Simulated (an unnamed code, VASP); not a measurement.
# Cross-check of Y2C between VASP and the unnamed code, part 2 of 2

Wanted: the spread between two codes on one cell, functional and k mesh. Of the first pair: The structure shown is the end of the unnamed-code relaxation below.

VASP 6.6.1 and the unnamed code.

So far. Step 3 (VASP: single point, PBE, relaxed cell, pair 1): The run ends at a pressure of -0.02 GPa, with forces up to 0.0014 eV/Å.

## 6. VASP: single point, PBE, start cell, pair 2

Level of this step: PBE; plane waves and PAW (C, Y_sv) (VASP).

The same cell, functional, mesh and smearing now go to VASP, with its own data sets.

INCAR

```
SYSTEM = Y2C
PREC = Accurate
ENCUT = 520
EDIFF = 1E-06
NELM = 120
ISMEAR = 0
SIGMA = 0.1
LREAL = .FALSE.
ALGO = Normal
GGA = PE
NBANDS = 19
LASPH = .TRUE.
LORBIT = 11
LWAVE = .FALSE.
LCHARG = .FALSE.
ISIF = 2
LDIPOL = .TRUE.
IDIPOL = 3
DIPOL = 0.5 0.5 0.35
LVHAR = .TRUE.
GGA_COMPAT = .FALSE.
NELMDL = -8
KPAR = 2
```

POSCAR

```
Y2C
1.0
    3.5628410000      0.0000000000      0.0000000000
   -1.7814210000      3.0855110000      0.0000000000
    0.0000000000      0.0000000000     28.6000000000
C Y
1 2
Direct
    0.0000000000      0.0000000000      0.3496503497
    0.3333333729      0.6666665586      0.3964829021
    0.6666669078      0.3333334414      0.3028177972
```

KPOINTS

```
Automatic mesh
0
Gamma
15 15 1
0 0 0
```

The projector-augmented-wave data sets are C and Y_sv (PBE family, release 64).

Started as:

```sh
$ mpirun -np 2 vasp_std
```

Numbers of over 12 decimals in the logs are rounded to 6 here.

Output:

```text
[... set-up lines as in an earlier step ...]
 entering main loop
       N       E                     dE             d eps       ncg     rms          rms(c)
DAV:   1     0.127644823570E+03    0.12764E+03   -0.12080E+04  1346   0.104E+03
DAV:   2    -0.118657230933E+02   -0.13951E+03   -0.13686E+03  1457   0.239E+02
DAV:   3    -0.289692964248E+02   -0.17104E+02   -0.16979E+02  1618   0.576E+01
DAV:   4    -0.301093256148E+02   -0.11400E+01   -0.11351E+01  1481   0.156E+01
[...]
DAV:  24    -0.219422818669E+02   -0.34462E-05   -0.98978E-08   897   0.810E-04    0.614E-04
DAV:  25    -0.219422847397E+02   -0.28728E-05   -0.10457E-07   918   0.578E-04    0.140E-04
DAV:  26    -0.219422850971E+02   -0.35740E-06   -0.44011E-09   736   0.240E-04
   1 F= -.21942285E+02 E0= -.21933554E+02  d E =-.174619E-01
```

Hardware: 2 MPI ranks of Intel Xeon Platinum 8488C (Sapphire Rapids), shared host.

OUTCAR, selected parts (step 6):

```text
  Total       -0.1841338     -0.1841338      0.2394846      0.0000000      0.0000000      0.0000000
  in kB       -0.9383276     -0.9383277      1.2203900      0.0000002      0.0000000      0.0000000
  external PRESSURE =      -0.2187551 kB  Pullay stress =       0.0000000 kB

 POSITION                                       TOTAL-FORCE (eV/Angst)
 -----------------------------------------------------------------------------------
      0.00000      0.00000     10.00000         0.000000     -0.000000     -0.000000
      0.00000      2.05701     11.33941         0.000000     -0.000000      0.092211
      1.78142      1.02850      8.66059        -0.000000      0.000000     -0.092211
 -----------------------------------------------------------------------------------
    total drift:                               -0.000663      0.000000      0.000002

  FREE ENERGIE OF THE ION-ELECTRON SYSTEM (eV)
  ---------------------------------------------------
  free  energy   TOTEN  =       -21.9422850971 eV

  energy  without entropy=      -21.9248231844  energy(sigma->0) =      -21.93355414

[... 3 further parts left out ...]
[key lines of the parts left out:]
E-fermi :  -2.1249
```

The run ends at a pressure of -0.02 GPa, with forces up to 0.092 eV/Å.

## 7. Differences

What differs besides the data sets and the points named for the pairs above, as far as they apply: the cutoff is 420 eV in the unnamed code and 520 eV in VASP. Total energies have different zeros and are not compared.

Forces (eV/Å; atoms numbered as in POSCAR):

| atom | unnamed code x, y, z | VASP x, y, z |
| --- | --- | --- |
| C1 | 0.000, 0.000, 0.000 | 0.000, 0.000, 0.000 |
| Y2 | 0.000, 0.000, 0.096 | 0.000, 0.000, 0.092 |
| Y3 | 0.000, 0.000, -0.096 | 0.000, 0.000, -0.092 |

The forces differ by 2.0 meV/Å r.m.s., which is 4.5 % of the r.m.s. force of 0.043 eV/Å (both taken over all components). Where the cell holds vacuum, a pressure given here is an average over it and none of the material.

## 8. The unnamed code: relaxation, PBE

This run makes the geometry at which the two programs are then compared.

The structure compared here is the end of the unnamed-code relaxation.

This is the run of step 5 again, met here at its other cell.

## 9. VASP: single point, PBE, relaxed cell, pair 3

The same cell, functional, mesh and smearing now go to VASP, with its own data sets.

INCAR is that of step 6.

POSCAR

```
Y2C
1.0
    3.5503956222      0.0000000000      0.0000000000
   -1.7751978111      3.0747328024      0.0000000000
    0.0000000000      0.0000000000     28.6000000000
C Y
1 2
Direct
    0.0000000000      0.0000000000      0.3496503497
    0.3333333333      0.6666666667      0.3968580174
    0.6666666667      0.3333333333      0.3024426819
```

KPOINTS is that of step 6.

Started as:

```sh
$ mpirun -np 2 vasp_std
```

Output:

```text
[... set-up lines as in an earlier step ...]
 entering main loop
       N       E                     dE             d eps       ncg     rms          rms(c)
DAV:   1     0.131534890489E+03    0.13153E+03   -0.12223E+04  1330   0.105E+03
DAV:   2    -0.992251821242E+01   -0.14146E+03   -0.13809E+03  1383   0.240E+02
DAV:   3    -0.287187672821E+02   -0.18796E+02   -0.18622E+02  1637   0.596E+01
DAV:   4    -0.300909469182E+02   -0.13722E+01   -0.13651E+01  1531   0.168E+01
[...]
DAV:  24    -0.219440005466E+02   -0.50896E-05   -0.16303E-07   927   0.856E-04    0.546E-04
DAV:  25    -0.219440036721E+02   -0.31255E-05   -0.11984E-07   913   0.582E-04    0.150E-04
DAV:  26    -0.219440039824E+02   -0.31023E-06   -0.34674E-09   705   0.255E-04
   1 F= -.21944004E+02 E0= -.21935613E+02  d E =-.167822E-01
```

From OUTCAR (step 9):

```text
  Total       -0.0447230     -0.0447230     -0.0182319     -0.0000000      0.0000000      0.0000000
  in kB       -0.2295047     -0.2295047     -0.0935605     -0.0000000      0.0000000      0.0000000
  external PRESSURE =      -0.1841900 kB  Pullay stress =       0.0000000 kB

 POSITION                                       TOTAL-FORCE (eV/Angst)
 -----------------------------------------------------------------------------------
      0.00000      0.00000     10.00000         0.000000      0.000000      0.000000
     -0.00000      2.04982     11.35014         0.000000     -0.000000     -0.003951
      1.77520      1.02491      8.64986        -0.000000      0.000000      0.003951
 -----------------------------------------------------------------------------------
    total drift:                               -0.000000      0.000000      0.000005

  FREE ENERGIE OF THE ION-ELECTRON SYSTEM (eV)
  ---------------------------------------------------
  free  energy   TOTEN  =       -21.9440039824 eV

  energy  without entropy=      -21.9272218197  energy(sigma->0) =      -21.93561290

[... 1 part as in an earlier step ...]

[... 2 further parts left out ...]
[key lines of the parts left out:]
E-fermi :  -2.1209
```

The run ends at a pressure of -0.02 GPa, with forces up to 0.0040 eV/Å.

## 10. Side by side

The largest component of a force difference here is 4 meV/Å. Where the cell holds vacuum, a pressure given here is an average over it and none of the material.

## 11. What came out

```yaml
r_m_s_force_difference_single_point_pbe_relaxed_cell_pair_1: 2.2 meV/Å
r_m_s_force_difference_single_point_pbe_start_cell_pair_2: 2.0 meV/Å
r_m_s_force_difference_single_point_pbe_relaxed_cell_pair_3: 1.8 meV/Å
```

The r.m.s. force difference is 2.2 meV/Å (single point, PBE, relaxed cell, pair 1), within the 12 meV/Å picked in this series as the mark of a large difference. Such differences can come from data sets, numerical settings and the points named under the comparisons, not from the functional's error against experiment.

[Lines on the potential files, build, host, timing and source positions are cut from VASP's logs without a mark.]

[Logs are printed without paths, hosts, clocks, repeated set-up lines and the standing remarks that a program may print on its own settings, such as how far it seeks lower states.]

[Hosts, paths, dates, database ids (printed as entryN), source tags and the programs' standing remarks are cut or masked in the printed files.]

[VASP runs that did not converge can be left out without a line of their own.]
